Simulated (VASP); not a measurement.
# ScGa6Fe6 (a cell with a defect) in VASP: single point with PBE

Aim: the single point of ScGa6Fe6 (a cell with a defect) with PBE.

Everything below comes from runs of VASP 6.6.1. Logs are shortened: lines on timing, memory, paths and dates and some standing lists are left out, and cuts for length are marked.

## (1) Starting point

The cell holds a defect, 13 atoms: a = 5.062 Å, b = 6.376 Å, c = 6.168 Å, α = 100.28°, β = 113.72°, γ = 65.01°.

The cell was built by a generator and needn't be a form met in nature.

## (2) Single point, PBE

INCAR reads:

```
SYSTEM = ScGa6Fe6
  ALGO = Fast
  EDIFF = 1E-6
  ENCUT = 520
  GGA = PE
  ISIF = 2
  ISMEAR = -1
  LASPH = .True.
  LCHARG = .False.
  LREAL = .False.
  LWAVE = .False.
  NBANDS = 80
  NELM = 100
  PREC = Accurate
  SIGMA = 0.1
```

KPOINTS reads:

```
k-points
0
Gamma
  4 3 3
  0 0 0
```

POSCAR reads:

```
ScGa6Fe6
1.0
    0.0644880000     -0.0334630000      5.0615530000
    4.1001300000     -4.1241430000      2.6138190000
    3.9402270000      4.0307450000     -2.5052740000
Fe Ga Sc
6 6 1
Direct
    0.4889820000      0.7648300000      0.7747890000
    0.4957460000      0.2338980000      0.2530910000
    0.0088410000      0.3258700000      0.3522800000
    0.5071560000      0.9870470000      0.5067270000
    0.9874690000      0.0061640000      0.5078040000
    0.0124700000      0.4893280000      0.0136370000
    0.3383180000      0.1631330000      0.8374800000
    0.6700970000      0.8293230000      0.1535990000
    0.9945320000      0.6658410000      0.6551700000
    0.3586730000      0.6262470000      0.3551970000
    0.6504510000      0.3444880000      0.6594270000
    0.5020830000      0.5075780000      0.9973770000
    0.9858940000      0.0203660000      0.0181180000
```

Potentials or basis: VASP PAW PBE potentials, release 64 (Fe, Ga_d, Sc_sv).

Launch:

```
cat potpaw_PBE.64/Fe/POTCAR potpaw_PBE.64/Ga_d/POTCAR potpaw_PBE.64/Sc_sv/POTCAR > POTCAR
mpirun -np 1 vasp_std > vasp.out
```

OUTCAR:

```text
SYSTEM = ScGa6Fe6
   EDIFF = 1E-6
   ENCUT = 520
   GGA = PE
   ISIF = 2
   ISMEAR = -1
   LASPH = .True.
   LREAL = .False.
   NELM = 100
   PREC = Accurate

 ion  position               nearest neighbor table
   1  0.489  0.765  0.775-   8 2.17  12 2.28   7 2.33   5 2.40   4 2.41   6 2.48  10 2.49  11 2.51
                             9 2.62   9 2.74  13 3.18
   2  0.496  0.234  0.253-   5 2.32   6 2.32  10 2.34  11 2.38   4 2.38   7 2.38   8 2.40  12 2.57
                             3 2.58   3 2.71  13 3.07  13 3.14
   3  0.009  0.326  0.352-   5 2.46   4 2.48   6 2.50  12 2.57  13 2.57   2 2.58   9 2.59   2 2.71
                             7 2.91
   4  0.507  0.987  0.507-   2 2.38   9 2.39   1 2.41   7 2.43   3 2.48   5 2.48   8 2.53   5 2.58
                            11 2.59  10 2.62  13 3.07  13 3.15
   5  0.987  0.006  0.508-   2 2.32   1 2.40  11 2.43   3 2.46   9 2.48   7 2.48   4 2.48   8 2.54
                             4 2.58  10 2.66  13 3.03  13 3.14
   6  0.012  0.489  0.014-   2 2.32   8 2.41  10 2.44   7 2.44   1 2.48  12 2.50   3 2.50  11 2.54
                            12 2.57   9 2.61  13 3.05
   7  0.338  0.163  0.837-   1 2.33   2 2.38   4 2.43   6 2.44   5 2.48  12 2.57   8 2.64  13 2.78
                            11 2.90   3 2.91  13 2.93
   8  0.670  0.829  0.154-   1 2.17   2 2.40   6 2.41  12 2.44   4 2.53   5 2.54   7 2.64  13 2.80
                            13 2.94
   9  0.995  0.666  0.655-   4 2.39   5 2.48  12 2.51   3 2.59   6 2.61   1 2.62   1 2.74  13 2.88

  10  0.359  0.626  0.355-   2 2.34  11 2.38   6 2.44  12 2.49   1 2.49   4 2.62   5 2.66  13 2.98

  11  0.650  0.344  0.659-   2 2.38  10 2.38  12 2.41   5 2.43   1 2.51   6 2.54   4 2.59  13 2.77
                             7 2.90
  12  0.502  0.508  0.997-   1 2.28  11 2.41   8 2.44  10 2.49   6 2.50   9 2.51   7 2.57   3 2.57
                             2 2.57   6 2.57  13 3.02
  13  0.986  0.020  0.018-   3 2.57  11 2.77   7 2.78   8 2.80   9 2.88   7 2.93   8 2.94  10 2.98
                            12 3.02   5 3.03   6 3.05   2 3.07   4 3.07   5 3.14   2 3.14   4 3.15

  LATTYP: Found a triclinic cell.
 ALAT       =     6.1683621717
 B/A-ratio  =     1.3167497411
 C/A-ratio  =     0.8206512946
 COS(alpha) =     0.0138431321
 COS(beta)  =     0.4022891260
 COS(gamma) =     0.6487664131

  Lattice vectors:

 A1 = (  -3.9402270000,  -4.0307450000,   2.5052740000)
 A2 = (   0.0954150000,  -8.1214250000,   0.0575400000)
 A3 = (   0.0644880000,  -0.0334630000,   5.0615530000)

Analysis of symmetry for initial positions (statically):
=====================================================================
 Subroutine PRICEL returns:
 Original cell was already a primitive cell.

 Routine SETGRP: Setting up the symmetry group for a
 triclinic supercell.

 Subroutine GETGRP returns: Found  1 space group operations
 (whereof  1 operations were pure point group operations)
 out of a pool of  2 trial point group operations.

The static configuration has the point symmetry C_1 .

Analysis of symmetry for dynamics (positions and initial velocities):
=====================================================================
 Subroutine PRICEL returns:
 Original cell was already a primitive cell.

 Routine SETGRP: Setting up the symmetry group for a
 triclinic supercell.

 Subroutine GETGRP returns: Found  1 space group operations
 (whereof  1 operations were pure point group operations)
 out of a pool of  2 trial point group operations.

The dynamic configuration has the point symmetry C_1 .

 Subroutine INISYM returns: Found  1 space group operations
 (whereof  1 operations are pure point group operations),
 and found     1 'primitive' translations

----------------------------------------------------------------------------------------

                                     Primitive cell

  volume of cell :     165.1992

  direct lattice vectors                    reciprocal lattice vectors
     0.064488000 -0.033463000  5.061553000    -0.001232026  0.124522331  0.198406762
     4.100130000 -4.124143000  2.613819000     0.122990884 -0.121702938 -0.002371600
     3.940227000  4.030745000 -2.505274000     0.125830527  0.124603906 -0.000779393

  length of vectors
     5.062074402  6.375866315  6.168362172     0.234248953  0.173043310  0.177087724

  position of ions in fractional coordinates (direct lattice)
     0.488982000  0.764830000  0.774789000
     0.495746000  0.233898000  0.253091000
     0.008841000  0.325870000  0.352280000
     0.507156000  0.987047000  0.506727000
     0.987469000  0.006164000  0.507804000
     0.012470000  0.489328000  0.013637000
     0.338318000  0.163133000  0.837480000
     0.670097000  0.829323000  0.153599000
     0.994532000  0.665841000  0.655170000
     0.358673000  0.626247000  0.355197000
     0.650451000  0.344488000  0.659427000
     0.502083000  0.507578000  0.997377000
     0.985894000  0.020366000  0.018118000

  ion indices of the primitive-cell ions
   primitive index   ion index
                 1           1
                 2           2
                 3           3
                 4           4
                 5           5
                 6           6
                 7           7
                 8           8
                 9           9
                10          10
                11          11
                12          12
                13          13

----------------------------------------------------------------------------------------

 KPOINTS: k-points

Automatic generation of k-mesh.
 Grid dimensions read from file:
 generate k-points for:    4    3    3

 Generating k-lattice:

  Cartesian coordinates                     Fractional coordinates (reciprocal lattice)
    -0.000308006  0.031130583  0.049601691     0.250000000  0.000000000 -0.000000000
     0.040996961 -0.040567646 -0.000790533    -0.000000000  0.333333333 -0.000000000
     0.041943509  0.041534635 -0.000259798     0.000000000 -0.000000000  0.333333333

  Length of vectors
     0.058562238  0.057681103  0.059029241

  Shift w.r.t. Gamma in fractional coordinates (k-lattice)
     0.000000000  0.000000000  0.000000000

 Subroutine IBZKPT returns following result:
 ===========================================

 Found     19 irreducible k-points:

 Following reciprocal coordinates:
            Coordinates               Weight
  0.000000  0.000000  0.000000      1.000000
  0.250000  0.000000 -0.000000      2.000000
  0.500000  0.000000 -0.000000      1.000000
 -0.000000  0.333333  0.000000      2.000000
  0.250000  0.333333 -0.000000      2.000000
  0.500000  0.333333 -0.000000      2.000000
[... 11 lines left out ...]
  0.500000 -0.333333  0.333333      2.000000
 -0.250000 -0.333333  0.333333      2.000000
   k-points           NKPTS =     19   k-points in BZ     NKDIM =     19   number of bands    NBANDS=     80
   number of dos      NEDOS =    301   number of ions     NIONS =     13
   total plane-waves  NPLWV =  92160
   dimension x,y,z NGX =    40 NGY =   48 NGZ =   48
   dimension x,y,z NGXF=    80 NGYF=   96 NGZF=   96
   ions per type =               6   6   1
   NGX,Y,Z   is equivalent  to a cutoff of  13.14, 12.52, 12.94 a.u.
   NGXF,Y,Z  is equivalent  to a cutoff of  26.27, 25.03, 25.87 a.u.
 SYSTEM =  ScGa6Fe6
   PREC   = accura    normal or accurate (medium, high low for compatibility)
   ISTART =      0    job   : 0-new  1-cont  2-samecut
   ICHARG =      2    charge: 1-file 2-atom 10-const
   ISPIN  =      1    spin polarized calculation?
   LNONCOLLINEAR =      F non collinear calculations
   LSORBIT =      F    spin-orbit coupling
   LASPH  =      T    aspherical Exc in radial PAW
   ENCUT  =  520.0 eV  38.22 Ry    6.18 a.u.   9.41 11.85 11.47*2*pi/ulx,y,z
   NELM   =    100;   NELMIN=  2; NELMDL= -5     # of ELM steps
   EDIFF  = 0.1E-05   stopping-criterion for ELM
   LREAL  =      F    real-space projection
   EDIFFG = 0.1E-04   stopping-criterion for IOM
   NSW    =      0    number of steps for IOM
   IBRION =     -1    ionic relax: 0-MD 1-quasi-New 2-CG
   NFREE  =      0    steps in history (QN), initial steepest desc. (CG)
   ISIF   =      2    stress and relaxation
   ISYM   =      2    0-nonsym 1-usesym 2-fastsym
   POTIM  = 0.5000    time-step for ionic-motion
   TEBEG  =    0.0;   TEEND  =   0.0 temperature during run
   PSTRESS=    0.0 pullay stress
   NELECT =     137.0000    total number of electrons
   NUPDOWN=      -1.0000    fix difference up-down
   EMIN   =  10.00;   EMAX   =-10.00  energy-range for DOS
   EFERMI =   0.00;   METHOD = LEGACY
   ISMEAR =    -1;   SIGMA  =   0.10  broadening in eV -4-tet -1-fermi 0-gaus
   EFERMI_NEDOS =   21; number of points for ismear=-14 and -15
   IALGO  =     68    algorithm
   IMIX   =      4    mixing-type and parameters
     AMIX     =   0.40;   BMIX     =  1.00
     AMIX_MAG =   1.60;   BMIX_MAG =  1.00
  volume/ion in A,a.u.               =      12.71        85.76
  Fermi-wavevector in a.u.,A,eV,Ry     =   1.538080  2.906551 32.187185  2.365691
  Thomas-Fermi vector in A             =   2.644499
   LORBIT       =      0    0 simple, 1 ext, 2 COOP (PROOUT), +10 PAW based schemes
   GGA     = PE    functional components
   LHFCALC =     F    Hartree Fock is set to
   AEXX    =    0.0000 exact exchange contribution
   IVDW    =     0    specifies the selected vdW correction
   LEPSILON=     F    determine dielectric tensor
   LRPA    =     F    only Hartree local field effects (RPA)
 non-spin polarized calculation
 RMM-DIIS sequential band-by-band and
  energy-cutoff  :      520.00
  volume of cell :      165.20
 maximum number of plane-waves:      4472
 NGX is ok and might be reduce to    40
   NGX = 19   NGY = 23   NGZ = 23

 number of electron     137.0000016 magnetization

 Free energy of the ion-electron system (eV)
  ---------------------------------------------------
  ext. energy  EPLUGINS =         0.00000000
  ---------------------------------------------------
  free energy    TOTEN  =       -72.70259139 eV

  energy without entropy =      -72.05292758  energy(sigma->0) =      -72.37775949

 E-fermi :   7.3295     XC(G=0): -12.7874

 val. band max:        7.3294308562   @ k =   0.2500   0.3333  -0.0000
 cond. band min:       7.3324888157   @ k =  -0.0000   0.3333   0.3333
 fundamental gap:      0.0030579594
 Fermi energy:         7.3295336797

 k-point     1 :       0.0000    0.0000    0.0000
  band No.  band energies     occupation
      1     -41.9754      2.00000
      2     -20.7010      2.00000
      3     -20.6652      2.00000
      4     -20.6027      2.00000
      5      -8.1176      2.00000
      6      -8.0241      2.00000
[... 72 lines left out ...]
     79       9.0909      0.00000
     80       9.1908      0.00000

 k-point     2 :       0.2500    0.0000   -0.0000
  band No.  band energies     occupation
      1     -41.9753      2.00000
      2     -20.7011      2.00000
      3     -20.6670      2.00000
      4     -20.6028      2.00000
      5      -8.1165      2.00000
      6      -8.0225      2.00000
[... 72 lines left out ...]
     79       9.6435      0.00000
     80       9.8484      0.00000
[... 1326 lines left out ...]
     79       9.7604      0.00000
     80      10.1363      0.00000

 k-point    19 :      -0.2500   -0.3333    0.3333
  band No.  band energies     occupation
      1     -41.9753      2.00000
      2     -20.7010      2.00000
      3     -20.6673      2.00000
      4     -20.6031      2.00000
      5      -8.1164      2.00000
      6      -8.0337      2.00000
[... 72 lines left out ...]
     79       9.4842      0.00000
     80       9.9180      0.00000

------------------------ aborting loop because EDIFF is reached ----------------------------------------

  FORCE on cell =-STRESS in cart. coord.  units (eV):
  Direction    XX          YY          ZZ          XY          YZ          ZX
  --------------------------------------------------------------------------------------
  -------------------------------------------------------------------------------------
  Total       16.6539106     20.5007565      3.2872191      2.0451297      1.8588072     -1.4000502
  in kB      161.5172361    198.8257064     31.8809536     19.8346023     18.0275617    -13.5783269
  external PRESSURE =     130.7412987 kB  Pullay stress =       0.0000000 kB

 VOLUME and BASIS-vectors are now :
 -----------------------------------------------------------------------------
  energy-cutoff  :      520.00
  volume of cell :      165.20
      direct lattice vectors                 reciprocal lattice vectors
     0.064488000 -0.033463000  5.061553000    -0.001232026  0.124522331  0.198406762
     4.100130000 -4.124143000  2.613819000     0.122990884 -0.121702938 -0.002371600
     3.940227000  4.030745000 -2.505274000     0.125830527  0.124603906 -0.000779393

 POSITION                                       TOTAL-FORCE (eV/Angst)
 -----------------------------------------------------------------------------------
      6.22028     -0.04765      2.53308        -2.390286     -1.391496      0.627243
      1.98822      0.03893      2.48655        -0.104851     -0.089275      0.044959
      2.72474      0.07572      0.01396        -0.002765      0.554124      0.306846
      6.07635     -2.04521      3.87747        -0.082848     -1.014645     -0.655952
      2.08982      1.98836      3.74205        -0.510865     -0.017536      0.995677
      2.06085     -1.96351      1.30797        -0.386965     -0.571694     -0.422246
      3.99055      2.69156      0.04070        -0.436946     -1.451627     -0.721029
      4.04876     -2.82355      5.17462         2.807955      2.053409      0.327906
      5.37569     -0.13848      5.13288        -0.242381     -0.050744     -0.607290
      3.99038     -1.16303      2.56247         1.828444     -1.474058     -0.334097
      4.05268      1.21550      2.54068        -0.787017      0.694336      0.729244
      6.04341      1.91005      1.36933         0.242998      2.086569     -0.956850
      0.21847     -0.04395      4.99800         0.065526      0.672637      0.665589
 -----------------------------------------------------------------------------------
    total drift:                                0.001367     -0.000109      0.000073

  FREE ENERGIE OF THE ION-ELECTRON SYSTEM (eV)
  ---------------------------------------------------
  free  energy   TOTEN  =       -72.7025913908 eV

  energy  without entropy=      -72.0529275794  energy(sigma->0) =      -72.37775949
```

Run time: 12 min. Hardware: 1 thread of Intel Xeon 6975P-C (Granite Rapids), shared host; peak memory 0.41 GiB.

Results:

| Item | Value |
| --- | --- |
| Free energy | -72.7026 eV |
| Pressure | 13.1 GPa |
| Largest force | 3.494 eV/Å |
| Band gap on the k mesh | none (metal or under the smearing width) |

Forces in eV/Å, atoms in the order of the input:
```
Fe  -2.390 -1.391  0.627
Fe  -0.105 -0.089  0.045
Fe  -0.003  0.554  0.307
Fe  -0.083 -1.015 -0.656
Fe  -0.511 -0.018  0.996
Fe  -0.387 -0.572 -0.422
Ga  -0.437 -1.452 -0.721
Ga   2.808  2.053  0.328
Ga  -0.242 -0.051 -0.607
Ga   1.828 -1.474 -0.334
Ga  -0.787  0.694  0.729
Ga   0.243  2.087 -0.957
Sc   0.066  0.673  0.666
```

Caveat: the k mesh is coarse (spacing up to 0.37 Å⁻¹), so the values aren't converged. Spin polarisation is off, so any magnetic state and its effect on volume and gap are missing.
